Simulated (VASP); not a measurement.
# CuMoAu (CuMoAu in the AlB2 type) (P-6m2) in VASP: a series of runs

The runs below take CuMoAu (CuMoAu in the AlB2 type) through single point, relaxation of cell and atoms, with LDA.

Program: VASP 6.6.1. These are calculated values, not measurements. Logs are shortened: lines on timing, memory, paths and dates and some standing lists are left out, and cuts for length are marked.

### Step 1. The cell of the first run

It takes space group P-6m2 (No. 187, hexagonal). Conventional cell: a = 4.343 Å, b = 4.343 Å, c = 2.602 Å, α = 90.00°, β = 90.00°, γ = 120.00°. Within 3.4 Å of Mo (site symmetry -6m2) lie 2 Mo at 2.60 Å and 6 Cu at 2.82 Å and 6 Au at 2.82 Å. Cu (site symmetry -6m2) has 3 Au at 2.51 Å and 2 Cu at 2.60 Å and 6 Mo at 2.82 Å within 3.3 Å. Au (site symmetry -6m2) has 3 Cu at 2.51 Å and 2 Au at 2.60 Å and 6 Mo at 2.82 Å within 3.3 Å.

### Step 2. Single point, LDA

INCAR

```
ALGO = Normal
EDIFF = 1E-6
ENCUT = 520
GGA = CA
ISIF = 2
ISMEAR = 0
LASPH = True
LCHARG = False
LREAL = False
LWAVE = False
NBANDS = 25
NELM = 60
PREC = Accurate
SIGMA = 0.1
```

KPOINTS

```
k-points
0
Gamma
  9 9 12
```

POSCAR

```
CuMoAu
1.0
    4.3426187276      0.0000000000      0.0000000000
   -2.1713093638      3.7608181371      0.0000000000
    0.0000000000      0.0000000000      2.6016063124
Mo Cu Au
1 1 1
Direct
    0.0000000000      0.0000000000      0.0000000000
    0.3333333333      0.6666666667      0.5000000000
    0.6666666667      0.3333333333      0.5000000000
```

Potentials or basis: VASP PAW LDA potentials, release 64 (Mo_sv, Cu, Au).

Run with:

```console
cat potpaw_LDA.64/Mo_sv/POTCAR potpaw_LDA.64/Cu/POTCAR potpaw_LDA.64/Au/POTCAR > POTCAR
mpirun -np 1 vasp_std > vasp.out
```

OUTCAR:

```text
EDIFF = 1E-6
   ENCUT = 520
   GGA = CA
   ISIF = 2
   ISMEAR = 0
   LASPH = True
   LREAL = False
   NELM = 60
   PREC = Accurate

 ion  position               nearest neighbor table
   1  0.000  0.000  0.000-   2 2.82   3 2.82   2 2.82   3 2.82   3 2.82   3 2.82   2 2.82   2 2.82
                             3 2.82   3 2.82   2 2.82   2 2.82
   2  0.333  0.667  0.500-   3 2.51   3 2.51   3 2.51   1 2.82   1 2.82   1 2.82   1 2.82   1 2.82
                             1 2.82
   3  0.667  0.333  0.500-   2 2.51   2 2.51   2 2.51   1 2.82   1 2.82   1 2.82   1 2.82   1 2.82
                             1 2.82

  LATTYP: Found a hexagonal cell.
 ALAT       =     4.3426187276
 C/A-ratio  =     0.5990869739

  Lattice vectors:

 A1 = (   4.3426187276,   0.0000000000,   0.0000000000)
 A2 = (  -2.1713093638,   3.7608181371,   0.0000000000)
 A3 = (   0.0000000000,   0.0000000000,   2.6016063124)

Analysis of symmetry for initial positions (statically):
=====================================================================
 Subroutine PRICEL returns:
 Original cell was already a primitive cell.

 Routine SETGRP: Setting up the symmetry group for a
 hexagonal supercell.

 Subroutine GETGRP returns: Found 12 space group operations
 (whereof 12 operations were pure point group operations)
 out of a pool of 24 trial point group operations.

The static configuration has the point symmetry D_3h.

Analysis of symmetry for dynamics (positions and initial velocities):
=====================================================================
 Subroutine PRICEL returns:
 Original cell was already a primitive cell.

 Routine SETGRP: Setting up the symmetry group for a
 hexagonal supercell.

 Subroutine GETGRP returns: Found 12 space group operations
 (whereof 12 operations were pure point group operations)
 out of a pool of 24 trial point group operations.

The dynamic configuration has the point symmetry D_3h.

 Subroutine INISYM returns: Found 12 space group operations
 (whereof 12 operations are pure point group operations),
 and found     1 'primitive' translations

----------------------------------------------------------------------------------------

                                     Primitive cell

  volume of cell :      42.4889

  direct lattice vectors                    reciprocal lattice vectors
     4.342618728  0.000000000  0.000000000     0.230275800  0.132949795  0.000000000
    -2.171309364  3.760818137  0.000000000     0.000000000  0.265899590  0.000000000
     0.000000000  0.000000000  2.601606312     0.000000000  0.000000000  0.384377911

  length of vectors
     4.342618728  4.342618728  2.601606312     0.265899590  0.265899590  0.384377911

  position of ions in fractional coordinates (direct lattice)
     0.000000000  0.000000000  0.000000000
     0.333333333  0.666666667  0.500000000
     0.666666667  0.333333333  0.500000000

  ion indices of the primitive-cell ions
   primitive index   ion index
                 1           1
                 2           2
                 3           3

----------------------------------------------------------------------------------------

 KPOINTS: k-points

Automatic generation of k-mesh.
 Grid dimensions read from file:
 generate k-points for:    9    9   12

 Generating k-lattice:

  Cartesian coordinates                     Fractional coordinates (reciprocal lattice)
     0.025586200  0.014772199  0.000000000     0.111111111  0.000000000  0.000000000
     0.000000000  0.029544399  0.000000000     0.000000000  0.111111111  0.000000000
     0.000000000  0.000000000  0.032031493     0.000000000  0.000000000  0.083333333

  Length of vectors
     0.029544399  0.029544399  0.032031493

  Shift w.r.t. Gamma in fractional coordinates (k-lattice)
     0.000000000  0.000000000  0.000000000

 Subroutine IBZKPT returns following result:
 ===========================================

 Found     84 irreducible k-points:

 Following reciprocal coordinates:
            Coordinates               Weight
  0.000000  0.000000  0.000000      1.000000
  0.111111  0.000000  0.000000      6.000000
  0.222222  0.000000  0.000000      6.000000
  0.333333  0.000000  0.000000      6.000000
  0.444444  0.000000  0.000000      6.000000
  0.111111  0.111111  0.000000      6.000000
[... 16 lines left out ...]
  0.333333  0.222222  0.083333     24.000000
  0.333333  0.333333  0.083333      4.000000
 [... further k-points ...]
   k-points           NKPTS =     84   k-points in BZ     NKDIM =     84   number of bands    NBANDS=     25
   number of dos      NEDOS =    301   number of ions     NIONS =      3
   total plane-waves  NPLWV =  20480
   dimension x,y,z NGX =    32 NGY =   32 NGZ =   20
   dimension x,y,z NGXF=    64 NGYF=   64 NGZF=   40
   ions per type =               1   1   1
   NGX,Y,Z   is equivalent  to a cutoff of  12.25, 12.25, 12.78 a.u.
   NGXF,Y,Z  is equivalent  to a cutoff of  24.50, 24.50, 25.56 a.u.
 SYSTEM =  unknown system
   PREC   = accura    normal or accurate (medium, high low for compatibility)
   ISTART =      0    job   : 0-new  1-cont  2-samecut
   ICHARG =      2    charge: 1-file 2-atom 10-const
   ISPIN  =      1    spin polarized calculation?
   LNONCOLLINEAR =      F non collinear calculations
   LSORBIT =      F    spin-orbit coupling
   LASPH  =      T    aspherical Exc in radial PAW
   ENCUT  =  520.0 eV  38.22 Ry    6.18 a.u.   8.07  8.07  4.84*2*pi/ulx,y,z
   NELM   =     60;   NELMIN=  2; NELMDL= -5     # of ELM steps
   EDIFF  = 0.1E-05   stopping-criterion for ELM
   LREAL  =      F    real-space projection
   EDIFFG = 0.1E-04   stopping-criterion for IOM
   NSW    =      0    number of steps for IOM
   IBRION =     -1    ionic relax: 0-MD 1-quasi-New 2-CG
   NFREE  =      0    steps in history (QN), initial steepest desc. (CG)
   ISIF   =      2    stress and relaxation
   ISYM   =      2    0-nonsym 1-usesym 2-fastsym
   POTIM  = 0.5000    time-step for ionic-motion
   TEBEG  =    0.0;   TEEND  =   0.0 temperature during run
   PSTRESS=    0.0 pullay stress
   NELECT =      36.0000    total number of electrons
   NUPDOWN=      -1.0000    fix difference up-down
   EMIN   =  10.00;   EMAX   =-10.00  energy-range for DOS
   EFERMI =   0.00;   METHOD = LEGACY
   ISMEAR =     0;   SIGMA  =   0.10  broadening in eV -4-tet -1-fermi 0-gaus
   EFERMI_NEDOS =   21; number of points for ismear=-14 and -15
   IALGO  =     38    algorithm
   IMIX   =      4    mixing-type and parameters
     AMIX     =   0.40;   BMIX     =  1.00
     AMIX_MAG =   1.60;   BMIX_MAG =  1.00
  volume/ion in A,a.u.               =      14.16        95.58
  Fermi-wavevector in a.u.,A,eV,Ry     =   1.549115  2.927404 32.650700  2.399759
  Thomas-Fermi vector in A             =   2.653969
   LORBIT       =      0    0 simple, 1 ext, 2 COOP (PROOUT), +10 PAW based schemes
   GGA     = CA    functional components
   LHFCALC =     F    Hartree Fock is set to
   AEXX    =    0.0000 exact exchange contribution
   IVDW    =     0    specifies the selected vdW correction
   LEPSILON=     F    determine dielectric tensor
   LRPA    =     F    only Hartree local field effects (RPA)
 non-spin polarized calculation
 Gauss-broadening in eV      SIGMA  =   0.10
  energy-cutoff  :      520.00
  volume of cell :       42.49
 maximum number of plane-waves:      1164
   NGX = 17   NGY = 17   NGZ =  9

 number of electron      36.0000000 magnetization

 Free energy of the ion-electron system (eV)
  ---------------------------------------------------
  ext. energy  EPLUGINS =         0.00000000
  ---------------------------------------------------
  free energy    TOTEN  =       -20.58144974 eV

  energy without entropy =      -20.57365331  energy(sigma->0) =      -20.57755152

 E-fermi :  11.1383     XC(G=0): -13.5005

 val. band max:       11.1295563794   @ k =   0.2222   0.0000   0.3333
 cond. band min:      11.1625086564   @ k =   0.4444   0.1111   0.3333
 fundamental gap:      0.0329522770
 Fermi energy:        11.1382652663

 k-point     1 :       0.0000    0.0000    0.0000
  band No.  band energies     occupation
      1     -49.8960      2.00000
      2     -24.2193      2.00000
      3     -24.2193      2.00000
      4     -23.3079      2.00000
      5       1.0957      2.00000
      6       3.1496      2.00000
[... 17 lines left out ...]
     24      18.9226      0.00000
     25      18.9226      0.00000

 k-point     2 :       0.1111    0.0000    0.0000
  band No.  band energies     occupation
      1     -49.8960      2.00000
      2     -24.2211      2.00000
      3     -24.2194      2.00000
      4     -23.3080      2.00000
      5       1.2458      2.00000
      6       3.1778      2.00000
[... 17 lines left out ...]
     24      19.6143      0.00000
     25      19.9299      0.00000

 k-point     3 :       0.2222    0.0000    0.0000
  band No.  band energies     occupation
      1     -49.8957      2.00000
      2     -24.2254      2.00000
      3     -24.2195      2.00000
      4     -23.3082      2.00000
      5       1.6559      2.00000
      6       3.2688      2.00000
[... 17 lines left out ...]
     24      20.2124      0.00000
     25      21.4449      0.00000

 k-point     4 :       0.3333    0.0000    0.0000
  band No.  band energies     occupation
      1     -49.8955      2.00000
      2     -24.2302      2.00000
      3     -24.2197      2.00000
      4     -23.3083      2.00000
      5       2.1652      2.00000
      6       3.4496      2.00000
[... 17 lines left out ...]
     24      21.1788      0.00000
     25      22.7913      0.00000

 k-point     5 :       0.4444    0.0000    0.0000
  band No.  band energies     occupation
      1     -49.8953      2.00000
      2     -24.2333      2.00000
      3     -24.2198      2.00000
      4     -23.3085      2.00000
      5       2.4767      2.00000
      6       3.5916      2.00000
[... 17 lines left out ...]
     24      22.6627      0.00000
     25      23.6150      0.00000

 k-point     6 :       0.1111    0.1111    0.0000
  band No.  band energies     occupation
      1     -49.8958      2.00000
      2     -24.2239      2.00000
      3     -24.2197      2.00000
      4     -23.3081      2.00000
      5       1.5264      2.00000
      6       3.2374      2.00000
[... 17 lines left out ...]
     24      19.8903      0.00000
     25      21.0855      0.00000
[... 393 lines left out ...]
 k-point    21 :       0.4444    0.1111    0.0833
  band No.  band energies     occupation
      1     -49.8826      2.00000
      2     -24.2209      2.00000
      3     -24.2094      2.00000
      4     -23.4106      2.00000
      5       2.8202      2.00000
      6       3.6913      2.00000
[... 17 lines left out ...]
     24      23.2830      0.00000
     25      23.5739      0.00000

 k-point    22 :       0.2222    0.2222    0.0833
  band No.  band energies     occupation
      1     -49.8827      2.00000
      2     -24.2182      2.00000
      3     -24.2102      2.00000
      4     -23.4105      2.00000
      5       2.6184      2.00000
      6       3.6668      2.00000
[... 17 lines left out ...]
     24      20.6900      0.00000
     25      23.5580      0.00000

 k-point    23 :       0.3333    0.2222    0.0833
  band No.  band energies     occupation
      1     -49.8826      2.00000
      2     -24.2191      2.00000
      3     -24.2116      2.00000
      4     -23.4106      2.00000
      5       2.8291      2.00000
      6       3.7157      2.00000
[... 17 lines left out ...]
     24      21.8436      0.00000
     25      23.5970      0.00000

 k-point    24 :       0.3333    0.3333    0.0833
  band No.  band energies     occupation
      1     -49.8825      2.00000
      2     -24.2181      2.00000
      3     -24.2135      2.00000
      4     -23.4106      2.00000
      5       2.8737      2.00000
      6       3.7152      2.00000
[... 17 lines left out ...]
     24      21.7425      0.00000
     25      22.0855      0.00000

 [... further k-points ...]

------------------------ aborting loop because EDIFF is reached ----------------------------------------

  FORCE on cell =-STRESS in cart. coord.  units (eV):
  Direction    XX          YY          ZZ          XY          YZ          ZX
  --------------------------------------------------------------------------------------
  -------------------------------------------------------------------------------------
  Total        0.2414767      0.2414767      0.2337511      0.0000000      0.0000000      0.0000000
  in kB        9.1056344      9.1056344      8.8143172      0.0000000      0.0000000      0.0000000
  external PRESSURE =       9.0085287 kB  Pullay stress =       0.0000000 kB

 VOLUME and BASIS-vectors are now :
 -----------------------------------------------------------------------------
  energy-cutoff  :      520.00
  volume of cell :       42.49
      direct lattice vectors                 reciprocal lattice vectors
     4.342618728  0.000000000  0.000000000     0.230275800  0.132949795  0.000000000
    -2.171309364  3.760818137  0.000000000     0.000000000  0.265899590  0.000000000
     0.000000000  0.000000000  2.601606312     0.000000000  0.000000000  0.384377911

 POSITION                                       TOTAL-FORCE (eV/Angst)
 -----------------------------------------------------------------------------------
      0.00000      0.00000      0.00000         0.000000      0.000000      0.000000
     -0.00000      2.50721      1.30080         0.000000     -0.000000      0.000000
      2.17131      1.25361      1.30080        -0.000000     -0.000000      0.000000
 -----------------------------------------------------------------------------------
    total drift:                               -0.000001      0.000000     -0.000000

  FREE ENERGIE OF THE ION-ELECTRON SYSTEM (eV)
  ---------------------------------------------------
  free  energy   TOTEN  =       -20.5814497352 eV

  energy  without entropy=      -20.5736533108  energy(sigma->0) =      -20.57755152
```

Run time: 26 s. Hardware: 1 thread of Intel Xeon Platinum 8559C (Emerald Rapids), shared host; peak memory 0.21 GiB.

What came out:

```yaml
Free_energy: -20.5814 eV
Pressure: 0.9 GPa
Band_gap_on_the_k_mesh: zero (band 18 reaches 11.90 eV, above the bottom of band 19 at 10.81 eV)
```

Caveat: spin-orbit coupling is left out, which moves the levels of the heavy elements.

### Step 3. Relaxation of cell and atoms, LDA

INCAR

```
SYSTEM = CuMoAu
PREC     = Accurate       ! precision mode
ENCUT    = 600            ! plane-wave cutoff, eV
EDIFF    = 1E-6           ! SCF threshold, eV
ISMEAR   = 0              ! smearing method
SIGMA    = 0.1            ! smearing width, eV
LREAL    = .False.        ! projectors in reciprocal space
LASPH    = .True.         ! aspherical terms in the spheres
NELM     = 60             ! most SCF steps
ALGO     = Normal         ! electronic algorithm
ISIF     = 3              ! what is computed and relaxed
LWAVE    = .False.        ! write WAVECAR
LCHARG   = .False.        ! write CHGCAR
IBRION   = 2              ! ionic algorithm
NSW      = 100            ! ionic steps
EDIFFG   = -0.005         ! ionic threshold
```

KPOINTS

```
Automatic mesh
0
Gamma
  9 9 12
  0 0 0
```

POSCAR

```
CuMoAu
1.0
    4.3573360699      0.0000000000      0.0000000000
   -2.1786680349      3.7735637293      0.0000000000
    0.0000000000      0.0000000000      2.5827683837
Mo Cu Au
1 1 1
Direct
    0.0000000000      0.0000000000      0.0000000000
    0.3333333333      0.6666666667      0.5000000000
    0.6666666667      0.3333333333      0.5000000000
```

Potentials or basis: VASP PAW LDA potentials, release 64 (Mo_sv, Cu, Au).

Run with:

```console
cat potpaw_LDA.64/Mo_sv/POTCAR potpaw_LDA.64/Cu/POTCAR potpaw_LDA.64/Au/POTCAR > POTCAR
mpirun -np 1 vasp_std > vasp.out
```

Wall time 3 min (1 thread of Intel Xeon Platinum 8559C (Emerald Rapids), shared host); peak memory 0.26 GiB.

The run converged. Its results:

* Free energy: -20.5818 eV
* Relaxed volume: 14.22 Å³/atom
* Relaxed cell: a = 4.349 Å, b = 4.349 Å, c = 2.604 Å, α = 90.00°, β = 90.00°, γ = 120.00°
* Space group after relaxing (to 0.05 Å): P-6m2 (No. 187)
* Energy gained by relaxing: 1.5 meV/atom
* Ionic steps: 10
* Pressure after relaxing: 0.0 GPa
* Band gap on the k mesh: zero (band 18 reaches 11.83 eV, above the bottom of band 19 at 10.75 eV)

The path:
```tsv
step	energy change (eV)	largest force (eV/Å)	pressure (GPa)	volume (Å³)
1	0.0000	0.0000	1.11	42.47
2	0.0007	0.0000	-2.45	43.07
3	-0.0040	0.0000	-0.62	42.76
4	-0.0040	0.0000	-0.53	42.75
5	-0.0041	0.0000	0.61	42.53
6	-0.0044	0.0000	0.15	42.64
7	-0.0044	0.0000	-0.04	42.65
8	-0.0044	0.0000	0.01	42.64
9	-0.0044	0.0000	-0.01	42.64
10	-0.0044	0.0000	-0.02	42.65
```

Final structure:
```xyz
3
Lattice="4.3485 0.0000 0.0000 -2.1743 3.7659 0.0000 0.0000 0.0000 2.6042" Properties=species:S:1:pos:R:3 pbc="T T T"
Mo    0.0000    0.0000    2.6042
Cu    0.0000    2.5106    1.3021
Au    2.1743    1.2553    1.3021
```

Levels at points of the mesh, in eV from the Fermi level:
```tsv
k point	band 14	band 15	band 16	band 17	band 18	band 19	band 20	band 21	band 22
(0.00, 0.00, 0.00)	-3.03	-2.85	-2.85	-2.68	-2.68	2.09	2.09	3.81	5.80
(0.00, 0.00, 0.50)	-3.71	-2.05	-0.54	-0.54	0.64	1.00	1.00	5.65	6.24
```

Caveat: spin-orbit coupling is left out, which moves the levels of the heavy elements.
